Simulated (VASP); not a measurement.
# Be3ZnTe4 (P6/mmm) in VASP: further runs, part 2 of 2

VASP 6.6.1. The steps go on from the part before.

## 4. Relaxation of cell and atoms, PBE

This run uses another cell than the first one, of 24.39 Å³/atom, 0.985 times its volume.

Input file INCAR:

```
SYSTEM = Be3ZnTe4
  PREC = Normal
  ENCUT = 520
  EDIFF = 1E-4
  ISMEAR = 0
  SIGMA = 0.15
  LREAL = .FALSE.
  LASPH = .TRUE.
  NELM = 60
  ALGO = Fast
  ISIF = 3
  LWAVE = .FALSE.
  LCHARG = .FALSE.
  GGA = PE
  IBRION = 2
  NSW = 24
  EDIFFG = -0.08
```

Input file KPOINTS:

```
regular mesh
0
G
  3 3 3
  0 0 0
```

Input file POSCAR:

```
Be3ZnTe4
1.0
    5.8000516400      0.0000000000      0.0000000000
    0.0000000000      5.8000516400      0.0000000000
    0.0000000000      0.0000000000      5.8000516400
Be Zn Te
3 1 4
Direct
    0.5000000000      0.0000000000      0.0000000000
    0.0000000000      0.5000000000      0.0000000000
    0.0000000000      0.0000000000      0.5000000000
    0.0000000000      0.0000000000      0.0000000000
    0.2425999900      0.2425999900      0.2425999900
    0.2425999900      0.7574000100      0.7574000100
    0.7574000100      0.7574000100      0.2425999900
    0.7574000100      0.2425999900      0.7574000100
```

Potentials or basis: VASP PAW PBE potentials, release 64 (Be, Zn, Te).

Launch:

```sh
$ cat potpaw_PBE.64/Be/POTCAR potpaw_PBE.64/Zn/POTCAR potpaw_PBE.64/Te/POTCAR > POTCAR
$ mpirun -np 4 vasp_std > vasp.out
```

OUTCAR:

```text
SYSTEM = Be3ZnTe4
   PREC = Normal
   ENCUT = 520
   EDIFF = 1E-4
   ISMEAR = 0
   LREAL = .FALSE.
   LASPH = .TRUE.
   NELM = 60
   ISIF = 3
   GGA = PE
   IBRION = 2
   NSW = 24
   EDIFFG = -0.08

 ion  position               nearest neighbor table
   1  0.500  0.000  0.000-   5 2.49   6 2.49   7 2.49   8 2.49
   2  0.000  0.500  0.000-   5 2.49   6 2.49   7 2.49   8 2.49
   3  0.000  0.000  0.500-   5 2.49   6 2.49   7 2.49   8 2.49
   4  0.000  0.000  0.000-   5 2.44   6 2.44   7 2.44   8 2.44
   5  0.243  0.243  0.243-   4 2.44   2 2.49   3 2.49   1 2.49
   6  0.243  0.757  0.757-   4 2.44   2 2.49   3 2.49   1 2.49
   7  0.757  0.757  0.243-   4 2.44   2 2.49   3 2.49   1 2.49
   8  0.757  0.243  0.757-   4 2.44   2 2.49   3 2.49   1 2.49

  LATTYP: Found a simple cubic cell.
 ALAT       =     5.8000516400

  Lattice vectors:

 A1 = (   5.8000516400,   0.0000000000,   0.0000000000)
 A2 = (   0.0000000000,   5.8000516400,   0.0000000000)
 A3 = (   0.0000000000,   0.0000000000,   5.8000516400)

Analysis of symmetry for initial positions (statically):
=====================================================================
 Subroutine PRICEL returns:
 Original cell was already a primitive cell.

 Routine SETGRP: Setting up the symmetry group for a
 simple cubic supercell.

 Subroutine GETGRP returns: Found 24 space group operations
 (whereof 24 operations were pure point group operations)
 out of a pool of 48 trial point group operations.

The static configuration has the point symmetry T_d .

Analysis of symmetry for dynamics (positions and initial velocities):
=====================================================================
 Subroutine PRICEL returns:
 Original cell was already a primitive cell.

 Routine SETGRP: Setting up the symmetry group for a
 simple cubic supercell.

 Subroutine GETGRP returns: Found 24 space group operations
 (whereof 24 operations were pure point group operations)
 out of a pool of 48 trial point group operations.

The dynamic configuration has the point symmetry T_d .

 Subroutine INISYM returns: Found 24 space group operations
 (whereof 24 operations are pure point group operations),
 and found     1 'primitive' translations

----------------------------------------------------------------------------------------

                                     Primitive cell

  volume of cell :     195.1172

  direct lattice vectors                    reciprocal lattice vectors
     5.800051640  0.000000000  0.000000000     0.172412258  0.000000000  0.000000000
     0.000000000  5.800051640  0.000000000     0.000000000  0.172412258  0.000000000
     0.000000000  0.000000000  5.800051640     0.000000000  0.000000000  0.172412258

  length of vectors
     5.800051640  5.800051640  5.800051640     0.172412258  0.172412258  0.172412258

  position of ions in fractional coordinates (direct lattice)
     0.500000000  0.000000000  0.000000000
     0.000000000  0.500000000  0.000000000
     0.000000000  0.000000000  0.500000000
     0.000000000  0.000000000  0.000000000
     0.242599990  0.242599990  0.242599990
     0.242599990  0.757400010  0.757400010
     0.757400010  0.757400010  0.242599990
     0.757400010  0.242599990  0.757400010

  ion indices of the primitive-cell ions
   primitive index   ion index
                 1           1
                 2           2
[... 47 lines left out ...]
 SYSTEM =  Be3ZnTe4
   PREC   = normal    normal or accurate (medium, high low for compatibility)
   ISTART =      0    job   : 0-new  1-cont  2-samecut
   ICHARG =      2    charge: 1-file 2-atom 10-const
   ISPIN  =      1    spin polarized calculation?
   LNONCOLLINEAR =      F non collinear calculations
   LSORBIT =      F    spin-orbit coupling
   LASPH  =      T    aspherical Exc in radial PAW
   ENCUT  =  520.0 eV  38.22 Ry    6.18 a.u.  10.78 10.78 10.78*2*pi/ulx,y,z
   NELM   =     60;   NELMIN=  2; NELMDL= -5     # of ELM steps
   EDIFF  = 0.1E-03   stopping-criterion for ELM
   LREAL  =      F    real-space projection
   EDIFFG = -.8E-01   stopping-criterion for IOM
   NSW    =     24    number of steps for IOM
   IBRION =      2    ionic relax: 0-MD 1-quasi-New 2-CG
   NFREE  =      1    steps in history (QN), initial steepest desc. (CG)
   ISIF   =      3    stress and relaxation
   ISYM   =      2    0-nonsym 1-usesym 2-fastsym
   POTIM  = 0.5000    time-step for ionic-motion
   TEBEG  =    0.0;   TEEND  =   0.0 temperature during run
   PSTRESS=    0.0 pullay stress
   NELECT =      42.0000    total number of electrons
   NUPDOWN=      -1.0000    fix difference up-down
   EMIN   =  10.00;   EMAX   =-10.00  energy-range for DOS
   EFERMI =   0.00;   METHOD = LEGACY
   ISMEAR =     0;   SIGMA  =   0.15  broadening in eV -4-tet -1-fermi 0-gaus
   EFERMI_NEDOS =   21; number of points for ismear=-14 and -15
   IALGO  =     68    algorithm
   IMIX   =      4    mixing-type and parameters
     AMIX     =   0.40;   BMIX     =  1.00
     AMIX_MAG =   1.60;   BMIX_MAG =  1.00
  volume/ion in A,a.u.               =      24.39       164.59
  Fermi-wavevector in a.u.,A,eV,Ry     =   0.981129  1.854065 13.097157  0.962614
  Thomas-Fermi vector in A             =   2.112112
   LORBIT       =      0    0 simple, 1 ext, 2 COOP (PROOUT), +10 PAW based schemes
   GGA     = PE    functional components
   LHFCALC =     F    Hartree Fock is set to
   AEXX    =    0.0000 exact exchange contribution
   IVDW    =     0    specifies the selected vdW correction
   LEPSILON=     F    determine dielectric tensor
   LRPA    =     F    only Hartree local field effects (RPA)
 conjugate gradient relaxation of ions
 non-spin polarized calculation
 RMM-DIIS sequential band-by-band and
 Gauss-broadening in eV      SIGMA  =   0.15
  energy-cutoff  :      520.00
  volume of cell :      195.12
 maximum number of plane-waves:      5271
   NGX = 21   NGY = 21   NGZ = 21

--------------------------------------- Ionic step        1  -------------------------------------------

 number of electron      41.9999984 magnetization

 Free energy of the ion-electron system (eV)
  ---------------------------------------------------
  ext. energy  EPLUGINS =         0.00000000
  ---------------------------------------------------
  free energy    TOTEN  =       -25.94456431 eV

  energy without entropy =      -25.94456431  energy(sigma->0) =      -25.94456431

------------------------ aborting loop because EDIFF is reached ----------------------------------------

  FORCE on cell =-STRESS in cart. coord.  units (eV):
  Direction    XX          YY          ZZ          XY          YZ          ZX
  --------------------------------------------------------------------------------------
  -------------------------------------------------------------------------------------
  Total        6.6966487      6.6966487      6.6966487      0.0000000     -0.0000000     -0.0000000
  in kB       54.9885821     54.9885821     54.9885821      0.0000000     -0.0000000     -0.0000000
  external PRESSURE =      54.9885821 kB  Pullay stress =       0.0000000 kB
[... 107 lines left out ...]
  FREE ENERGIE OF THE ION-ELECTRON SYSTEM (eV)
  ---------------------------------------------------
  free  energy   TOTEN  =       -26.6359665713 eV

  energy  without entropy=      -26.6359665712  energy(sigma->0) =      -26.63596657

 E-fermi :   4.5557     XC(G=0):  -8.7226

 val. band max:        3.8985642880   @ k =   0.0000   0.0000   0.0000
 cond. band min:       5.2167741188   @ k =   0.0000   0.0000   0.0000
 fundamental gap:      1.3182098308
 Fermi energy:         4.5557378576

 k-point     1 :       0.0000    0.0000    0.0000
  band No.  band energies     occupation
      1      -8.0322      2.00000
      2      -6.5596      2.00000
      3      -6.5596      2.00000
      4      -6.5596      2.00000
      5      -3.2609      2.00000
      6      -3.2609      2.00000
[... 113 lines left out ...]
     27       8.1436      0.00000
     28       8.4889      0.00000

[... ionic steps 4 to 8 ...]

--------------------------------------- Ionic step        9  -------------------------------------------

 number of electron      41.9999909 magnetization

------------------------ aborting loop because EDIFF is reached ----------------------------------------
[... 79 lines left out ...]
--------------------------------------- Ionic step       11  -------------------------------------------

 number of electron      41.9999907 magnetization

 Free energy of the ion-electron system (eV)
  ---------------------------------------------------
  ext. energy  EPLUGINS =         0.00000000
  ---------------------------------------------------
  free energy    TOTEN  =       -26.88856902 eV

  energy without entropy =      -26.88856901  energy(sigma->0) =      -26.88856902

 E-fermi :   5.2294     XC(G=0):  -9.0688

 val. band max:        4.6548354609   @ k =   0.0000   0.0000   0.0000
 cond. band min:       5.7827460108   @ k =   0.0000   0.0000   0.0000
 fundamental gap:      1.1279105499
 Fermi energy:         5.2294447680

 k-point     1 :       0.0000    0.0000    0.0000
  band No.  band energies     occupation
      1      -7.5926      2.00000
      2      -5.9286      2.00000
      3      -5.9286      2.00000
      4      -5.9286      2.00000
      5      -2.6884      2.00000
      6      -2.6884      2.00000
[... 148 lines left out ...]
  FREE ENERGIE OF THE ION-ELECTRON SYSTEM (eV)
  ---------------------------------------------------
  free  energy   TOTEN  =       -26.8885690190 eV

  energy  without entropy=      -26.8885690112  energy(sigma->0) =      -26.88856902

 reached required accuracy - stopping structural energy minimisation
```

Run time: 26 s. Hardware: 4 MPI ranks of AMD EPYC 9R14 (Zen 4), shared host; peak memory 0.11 GiB.

Results:

```yaml
Free_energy: -26.8886 eV
Relaxed_volume: 23.93 Å³/atom
Relaxed_cell: a = 5.763 Å, b = 5.763 Å, c = 5.763 Å, α = 90.00°, β = 90.00°, γ = 90.00°
Space_group_after_relaxing_to_0.05_Å: P-43m (No. 215)
Energy_gained_by_relaxing: 118.0 meV/atom
Ionic_steps: 11
Pressure_after_relaxing: 0.0 GPa
Largest_force_after_relaxing: 0.004 eV/Å
Band_gap_on_the_k_mesh: 1.13 eV, direct
```

Forces in eV/Å, atoms in the order of the input:
```
Be   0.000  0.000  0.000
Be   0.000  0.000  0.000
Be   0.000  0.000  0.000
Zn   0.000  0.000  0.000
Te   0.002  0.002  0.002
Te   0.002 -0.002 -0.002
Te  -0.002 -0.002  0.002
Te  -0.002  0.002 -0.002
```

Step by step:
```
step  energy change (eV)  largest force (eV/Å)  pressure (GPa)  volume (Å³)
   1              0.0000                2.5889            5.50       195.12
   2             -0.5700                0.1729           -4.13       219.72
   3             -0.6914                0.4958           -1.72       211.85
   4             -0.6915                0.5289           -1.69       211.51
   5             -0.8076                0.4365           -1.22       205.29
   6             -0.9324                0.1133            0.86       187.38
   7             -0.9378                0.1624            0.83       189.62
   8             -0.9355                0.2151            0.18       192.13
   9             -0.9380                0.1786            0.53       190.32
  10             -0.9414                0.1118           -0.39       192.15
  11             -0.9440                0.0038           -0.04       191.42
```

Final structure:
```
CELL_PARAMETERS angstrom
5.76316 0.00000 0.00000
0.00000 5.76316 0.00000
0.00000 0.00000 5.76316
ATOMIC_POSITIONS crystal
Be 0.50000 0.00000 0.00000
Be 0.00000 0.50000 0.00000
Be 0.00000 0.00000 0.50000
Zn 0.00000 0.00000 0.00000
Te 0.26322 0.26322 0.26322
Te 0.26322 0.73678 0.73678
Te 0.73678 0.73678 0.26322
Te 0.73678 0.26322 0.73678
```

Levels at points of the mesh, in eV from the valence-band top:
| k point | band 19 | band 20 | band 21 | band 22 | band 23 | band 24 |
| --- | --- | --- | --- | --- | --- | --- |
| (0.00, 0.00, 0.00) | 0.00 | 0.00 | 0.00 | 1.13 | 1.97 | 1.97 |

Caveat: spin-orbit coupling is left out, which moves the levels of the heavy elements; the relaxation stopped at a loose force limit of 0.08 eV/Å, so its end isn't a converged minimum.

## 5. Relaxation of cell and atoms, PBE

This run uses another cell than the first one, of 22.66 Å³/atom, 0.915 times its volume.

INCAR is that of step 4.

KPOINTS is that of step 4.

Input file POSCAR:

```
Be3ZnTe4
1.0
    5.6593418800      0.0000000000      0.0000000000
    0.0000000000      5.6593418800      0.0000000000
    0.0000000000      0.0000000000      5.6593418800
Be Zn Te
3 1 4
Direct
    0.0000000000      0.5000000000      0.5000000000
    0.5000000000      0.0000000000      0.5000000000
    0.5000000000      0.5000000000      0.0000000000
    0.5000000000      0.5000000000      0.5000000000
    0.5000000000      0.0000000000      0.0000000000
    0.0000000000      0.5000000000      0.0000000000
    0.0000000000      0.0000000000      0.5000000000
    0.0000000000      0.0000000000      0.0000000000
```

Launch:

```sh
$ cat potpaw_PBE.64/Be/POTCAR potpaw_PBE.64/Zn/POTCAR potpaw_PBE.64/Te/POTCAR > POTCAR
$ mpirun -np 4 vasp_std > vasp.out
```

Wall time 9.9 s (4 MPI ranks of AMD EPYC 9R14 (Zen 4), shared host); peak memory 0.11 GiB.

It converged, with:

| Item | Value |
| --- | --- |
| Free energy | -18.6330 eV |
| Relaxed volume | 23.55 Å³/atom |
| Relaxed cell | a = 5.733 Å, b = 5.733 Å, c = 5.733 Å, α = 90.00°, β = 90.00°, γ = 90.00° |
| Space group after relaxing (to 0.05 Å) | Pm-3m (No. 221) |
| Energy gained by relaxing | 6.6 meV/atom |
| Ionic steps | 3 |
| Pressure after relaxing | 0.1 GPa |
| Band gap on the k mesh | none (metal or under the smearing width) |

Step by step:
```tsv
step	energy change (eV)	largest force (eV/Å)	pressure (GPa)	volume (Å³)
1	0.0000	0.0000	2.51	181.26
2	-0.0499	0.0000	-0.76	190.72
3	-0.0524	0.0000	0.07	188.41
```

Final structure:
```
Be Zn Te
1.0
     5.73278    0.00000    0.00000
     0.00000    5.73278    0.00000
     0.00000    0.00000    5.73278
Be Zn Te
3 1 4
Direct
  0.00000 0.50000 0.50000
  0.50000 0.00000 0.50000
  0.50000 0.50000 0.00000
  0.50000 0.50000 0.50000
  0.50000 0.00000 0.00000
  0.00000 0.50000 0.00000
  0.00000 0.00000 0.50000
  0.00000 0.00000 0.00000
```

Levels at points of the mesh, in eV from the Fermi level:
```csv
k point,band 19,band 20,band 21,band 22,band 23,band 24
"(0.00, 0.00, 0.00)",-3.37,-1.34,-1.34,1.06,1.06,1.06
```

Caveat: the k mesh is coarse (spacing up to 0.37 Å⁻¹), so the values aren't converged; the relaxation stopped at a loose force limit of 0.08 eV/Å, so its end isn't a converged minimum.

## 6. Overview

```tsv
k mesh	mesh quality	gap on the mesh (eV)	pressure (GPa)	relaxed volume (Å³/atom)
4 × 4 × 2	coarse	none	0.2	25.17
3 × 3 × 3	not flagged	1.13	0.0	23.93
3 × 3 × 3	coarse	none	0.1	23.55
```

Alike in all rows: task relaxation of cell and atoms; level PBE; potentials or basis VASP PAW PBE potentials, release 64 (Be, Zn, Te); no spin polarisation; cell relaxed; cutoff (eV) 520; smearing gaussian 0.15 eV.

Caveats: some runs use coarse meshes; the relaxation stopped at a loose force limit of 0.08 eV/Å, so its end isn't a converged minimum; spin-orbit coupling is left out, which moves the levels of the heavy elements (some runs).

Total energies depend on the potentials used, so only differences within one code and one set of settings carry meaning.
